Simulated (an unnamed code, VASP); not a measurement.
**GaF: VASP beside the unnamed code**

The input INCAR:

```
SYSTEM = GaF
PREC = Accurate
ENCUT = 600
EDIFF = 1E-7
ISMEAR = -1
SIGMA = 0.05
LREAL = .FALSE.
LASPH = .TRUE.
NELM = 60
ALGO = Normal
ISIF = 3
LWAVE = .FALSE.
LCHARG = .FALSE.
GGA = PE
IBRION = 2
NSW = 40
EDIFFG = -0.005
```

File KPOINTS:

```
regular mesh
0
G
  9 9 9
  0 0 0
```

The input POSCAR:

```
GaF
1.0
    0.0000000000      2.5769602800      2.5769602800
    2.5769602800      0.0000000000      2.5769602800
    2.5769602800      2.5769602800      0.0000000000
Ga F
1 1
Direct
    0.2500000000      0.2500000000      0.2500000000
    0.0000000000      0.0000000000      0.0000000000
```

File input.yaml:

```yaml
crystal:
  lattice:
    - [0.0, 2.57696028, 2.57696028]
    - [2.57696028, 0.0, 2.57696028]
    - [2.57696028, 2.57696028, 0.0]
  atoms:
    - { symbol: Ga, position: [0.25, 0.25, 0.25] }
    - { symbol: F, position: [0.0, 0.0, 0.0] }
hamiltonian:
  xc: pbe
  pseudopotentials: { kind: paw }
kpoints:
  mp_grid: { grid: [9, 9, 9] }
scf:
  occupations: { method: fermi_dirac, width: 0.05 }
output:
  forces: true
  stress: true
  eigenvalues: true
  write_density: true
  write_potential: true
  elf: true
  volumetric_format: npy
relax:
  f_tol: 0.01
  max_steps: 40
  cell: { stress_tol: 0.05 }
```

The cell was built by a generator and needn't be a form met in nature.

Alike in both runs: task relaxation of cell and atoms; functional PBE; k mesh 9 × 9 × 9; occupations fermi-dirac, width 0.05 eV; no spin polarisation.

|  | VASP | unnamed code |
| --- | --- | --- |
| version | VASP 6.6.1 | unnamed code |
| potentials or method | VASP PAW PBE potentials, release 64 (Ga_d, F) | unnamed-code PAW |
| plane-wave cutoff (eV) | 600 | 420 |
| valence electrons in the cell | 20 | 20 |

|  | VASP | unnamed code | unnamed code less VASP |
| --- | --- | --- | --- |
| gap on the k mesh at the Fermi level, each at its own relaxed structure (eV) | 2.38 | 2.42 | +0.038 |
| relaxed volume (Å³/atom) | 22.83 | 23.05 | +0.213 |
| relaxed cell length with the largest relative difference (Å) | 4.012 | 4.024 | +0.0124 |
| energy change over the relaxation (meV/atom) | -205 | -208 | -2.8 |

Caveats: the volume moved by over 15 %; an odd mesh through Γ misses points on the zone boundary, where band edges often lie (VASP); odd divisions of the mesh miss points on the zone boundary, where band edges often lie, so the gap on the mesh can be too wide (unnamed code); the plane-wave basis is chosen anew once the cell has moved, so the energies of steps on either side of that aren't comparable (unnamed code). Expect the measured gap to be larger: semilocal functionals such as PBE lack the derivative discontinuity.

Time and hardware:

- unnamed code: 12 s of wall time on 2 threads of an Arm Neoverse V2, started by `dft run input.yaml --threads 2 --pin off --max-ram 5632MiB --backend cpu --events-out ev --progress --plain --runs-dir out`.

Each run was timed once on a host shared with other jobs, which can slow it. The unnamed code's time covers its whole relaxation, of 11 steps. The unnamed code was a development build.
